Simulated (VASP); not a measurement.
Consider the following.

```yaml
crystal:
  lattice:
    - [-2.67000, 2.67000, 2.67000]
    - [2.67000, -2.67000, 2.67000]
    - [2.67000, 2.67000, -2.67000]
  atoms:
    - { symbol: K, position: [0.00000, 0.00000, 0.00000] }
```

Computed with r2SCAN meta-GGA, VASP's PBE PAW potentials (set 64) (plane waves; VASP). Run with 480 eV cut-off, 10×10×10 Γ-centred mesh, first-order Methfessel-Paxton smearing of 0.10 eV, potentials K_sv.

Each row applies one change to this cell, which was relaxed at other settings and keeps the small stress of the first row; at a fixed cut-off the stress holds a Pulay part, so it need not integrate to ΔE exactly. Stress is in GPa, positive when the cell is compressed.

```csv
change,ΔE (meV/atom),σxx,σyy,σzz,"largest shear component, with its sign (GPa)",largest force (eV/Å)
none,0.0,0.00,0.00,0.00,0.00,0.000
isotropic strain of -1.5 %,___,___,___,___,___,___
biaxial strain of +2.0 % in the xy plane,0.7,-0.11,-0.11,-0.15,0.00,0.000
biaxial strain of +1.0 % in the xy plane,0.1,-0.06,-0.06,-0.08,0.00,0.000
```

Task: Some entries are withheld; supply them.

Result: 
- isotropic strain of -1.5 %, ΔE (meV/atom): 2.2
- isotropic strain of -1.5 %, σxx: 0.18
- isotropic strain of -1.5 %, σyy: 0.18
- isotropic strain of -1.5 %, σzz: 0.18
- isotropic strain of -1.5 %, largest shear component, with its sign (GPa): 0.00
- isotropic strain of -1.5 %, largest force (eV/Å): 0.000

Failed runs are left out, and for metals the shear rows, which the mesh's noise covers. The biaxial rows hold a tetragonal shear too, to which bcc K is very soft: their small ΔE and the difference between σxx and σzz aren't converged with the k-mesh. Taken at face value, the larger σzz would mean C11 < C12, an unstable crystal, which bcc K is not.

The compound is K in the bcc structure.
